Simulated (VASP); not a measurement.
Calculation: PBEsol GGA, VASP's PBE PAW potentials (set 64) (plane waves; VASP).

VASP ran on this input.

INCAR:
```
SYSTEM=NbB
PREC=Accurate; ENCUT=520; LREAL=.FALSE.
LASPH=.TRUE.
EDIFF=1E-6; NELM=100; ALGO=Normal
LMAXMIX=4
ISMEAR=1; SIGMA=0.1
GGA=PS
IBRION=2; NSW=60; ISIF=3
EDIFFG=-0.02
LWAVE=.FALSE.; LCHARG=.FALSE.
```

File POSCAR:
```
NbB
1.0
  3.2051471784   0.0000000000   0.0000000000
 -1.6025735892   2.7757391769   0.0000000000
  0.0000000000   0.0000000000   5.8029240887
Nb B
2 2
Direct
  0.0000000000   0.0000000000   0.0000000000
  0.0000000000   0.0000000000   0.5000000000
  0.3333330000   0.6666670000   0.2500000000
  0.6666670000   0.3333330000   0.7500000000
```

KPOINTS:
```
Automatic mesh
0
Gamma
10 10 5
0 0 0
```

POTCAR, in this order: Nb_sv B (PBE.64 set). Program: vasp_std.

Problem. Predict the energy per atom (σ→0), band gap (on the k-mesh).

Solution. 
```
Item                                                        Result
------------------------  ----------------------------------------
energy per atom (σ→0)                               -8.985 eV/atom
band gap (on the k-mesh)  none (metal, semimetal or under 0.01 eV)
```

OSZICAR:
```
...
DAV:   2    -0.359403114262E+02    0.10833E-02   -0.42669E-03  2384   0.681E-01    0.112E-01
DAV:   3    -0.359400162225E+02    0.29520E-03   -0.16197E-03  2816   0.361E-01    0.513E-02
DAV:   4    -0.359400194107E+02   -0.31881E-05   -0.32327E-04  2756   0.137E-01    0.176E-02
DAV:   5    -0.359400186498E+02    0.76084E-06   -0.46708E-05  3316   0.581E-02    0.183E-02
DAV:   6    -0.359400236384E+02   -0.49886E-05   -0.34634E-05  3332   0.478E-02    0.958E-03
DAV:   7    -0.359400214808E+02    0.21576E-05   -0.16619E-05  2616   0.316E-02    0.195E-03
DAV:   8    -0.359400213487E+02    0.13217E-06   -0.41721E-07   988   0.652E-03
   4 F= -.35940021E+02 E0= -.35939044E+02  d E =-.107932E-03
```

The structure was generated: NbB was put into the NiAs type type (P6_3/mmc), which need not be its known phase. This run relaxes it. Symmetry was kept, so distortions that lower it aren't found. The start is the result of an earlier pass.
